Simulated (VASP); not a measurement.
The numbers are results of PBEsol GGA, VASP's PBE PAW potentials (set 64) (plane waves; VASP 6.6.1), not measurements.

Input for VASP

**KPOINTS**
```
Automatic mesh
0
Gamma
11 11 11
0 0 0
```

**INCAR**
```
! general
SYSTEM =ScS
PREC   =Accurate
ENCUT  =400
LREAL  =.FALSE.
LASPH  =.TRUE.

! electronic loop
EDIFF  =1E-6
NELM   =100
ALGO   =Normal
LMAXMIX=4

! smearing
ISMEAR =1
SIGMA  =0.1

! functional
GGA    =PS

! ions
IBRION =2
NSW    =60
ISIF   =3
EDIFFG =-0.01

! output
LWAVE  =.FALSE.
LCHARG =.FALSE.
```

### POSCAR
```
ScS
1
   -0.0000000000     2.5763307172     2.5763307172
    2.5763307172     0.0000000000     2.5763307172
    2.5763307172     2.5763307172     0.0000000000
Sc S
1 1
Direct
  0.5000000000   0.5000000000   0.5000000000
  0.0000000000   0.0000000000   0.0000000000
```

POTCAR, in this order: Sc_sv S (PBE.64 set). Program: vasp_std.

Question: What does the run give for the energy per atom (σ→0), band gap (on the k-mesh)?

Answer: 
| Property | Value |
|---|---|
| energy per atom (σ→0) | -7.481 eV/atom |
| band gap (on the k-mesh) | none (metal, semimetal or under 0.01 eV) |

OSZICAR:
```
...
DAV:   7    -0.149719203612E+02    0.36476E-01   -0.21609E-01  2272   0.501E+00    0.257E+00
DAV:   8    -0.149628550828E+02    0.90653E-02   -0.40336E-02  2080   0.211E+00    0.617E-01
DAV:   9    -0.149615645503E+02    0.12905E-02   -0.37683E-03  2204   0.758E-01    0.336E-01
DAV:  10    -0.149615469242E+02    0.17626E-04   -0.31329E-04  1712   0.153E-01    0.682E-02
DAV:  11    -0.149614921820E+02    0.54742E-04   -0.58841E-04  2224   0.301E-01    0.113E-02
DAV:  12    -0.149614877416E+02    0.44404E-05   -0.25163E-05  2224   0.573E-02    0.709E-03
DAV:  13    -0.149614874960E+02    0.24561E-06   -0.92783E-07  1156   0.687E-03
   1 F= -.14961487E+02 E0= -.14961386E+02  d E =-.149615E+02
```

The structure comes from a computed database's ScS entry (Fm-3m); how it stands against other phases isn't given here. It was relaxed first. The start is the result of an earlier pass. The electron count is odd and the run is not spin-polarised, which forces a metal.
